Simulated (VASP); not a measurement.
Calculation: PBE GGA, VASP's PBE PAW potentials (set 64) (plane waves; VASP).

VASP ran on this input.

File POSCAR:
```
HgS
1.0
  0.0000000000   2.9835000000   2.9835000000
  2.9835000000   0.0000000000   2.9835000000
  2.9835000000   2.9835000000   0.0000000000
Hg S
1 1
Cartesian
  0.0000000000   0.0000000000   0.0000000000
  1.4917500000   1.4917500000   1.4917500000
```

### INCAR
```
SYSTEM = HgS
PREC = Accurate
ENCUT = 400
EDIFF = 1E-6
NELM = 100
ALGO = Normal
LREAL = .FALSE.
LASPH = .TRUE.
ISMEAR = 0
SIGMA = 0.05
GGA = PE
LMAXMIX = 6
LWAVE = .FALSE.
LCHARG = .FALSE.
ISIF = 2
```

KPOINTS:
```
Automatic mesh
0
gamma
6 6 6
0 0 0
```

POTCAR, in this order: Hg S (PBE.64 set). Program: vasp_std.

The run wrote:

### OSZICAR
```
       N       E                     dE             d eps       ncg     rms          rms(c)
DAV:   1     0.958596479138E+02    0.95860E+02   -0.76295E+03   432   0.100E+03
DAV:   2    -0.968106097063E+00   -0.96828E+02   -0.91666E+02   501   0.259E+02
DAV:   3    -0.496603802146E+01   -0.39979E+01   -0.39839E+01   501   0.540E+01
DAV:   4    -0.499715497131E+01   -0.31117E-01   -0.31112E-01   456   0.492E+00
DAV:   5    -0.499762643994E+01   -0.47147E-03   -0.47147E-03   506   0.595E-01    0.963E+00
DAV:   6    -0.455572816478E+01    0.44190E+00   -0.94167E-01   609   0.149E+01    0.742E+00
DAV:   7    -0.454998295355E+01    0.57452E-02   -0.17905E-01   421   0.347E+00    0.351E+00
DAV:   8    -0.454819064422E+01    0.17923E-02   -0.19634E-02   456   0.205E+00    0.279E-01
DAV:   9    -0.454781232156E+01    0.37832E-03   -0.31665E-03   471   0.942E-01    0.963E-02
DAV:  10    -0.454783723153E+01   -0.24910E-04   -0.28691E-04   441   0.220E-01    0.735E-02
DAV:  11    -0.454784226763E+01   -0.50361E-05   -0.24337E-05   476   0.406E-02    0.776E-02
DAV:  12    -0.454784198154E+01    0.28608E-06   -0.31114E-07   243   0.520E-03
   1 F= -.45478420E+01 E0= -.45476634E+01  d E =-.357089E-03
```

File OUTCAR:
```
------------------------ aborting loop because EDIFF is reached ----------------------------------------
  FORCE on cell =-STRESS in cart. coord.  units (eV):
  Direction    XX          YY          ZZ          XY          YZ          ZX
  --------------------------------------------------------------------------------------
  Total        0.3285696      0.3285696      0.3285696      0.0000000      0.0000000     -0.0000000
  in kB        9.9112824      9.9112824      9.9112824      0.0000000      0.0000000     -0.0000000
  external PRESSURE =       9.9112824 kB  Pullay stress =       0.0000000 kB
  volume of cell :       53.11
      direct lattice vectors                 reciprocal lattice vectors
     0.000000000  2.983500000  2.983500000    -0.167588403  0.167588403  0.167588403
     2.983500000  0.000000000  2.983500000     0.167588403 -0.167588403  0.167588403
     2.983500000  2.983500000  0.000000000     0.167588403  0.167588403 -0.167588403
  FREE ENERGIE OF THE ION-ELECTRON SYSTEM (eV)
  ---------------------------------------------------
  free  energy   TOTEN  =        -4.5478419815 eV

  energy  without entropy=       -4.5474848928  energy(sigma->0) =       -4.54766344
```
(Selected blocks of OUTCAR.)

The compound is HgS in the zinc blende structure, metacinnabar; cinnabar is the stable form. The cell was not relaxed at this level. The k-mesh is coarse (spacing up to 0.30 per Å, 2π included), so the numbers may not be converged in it.
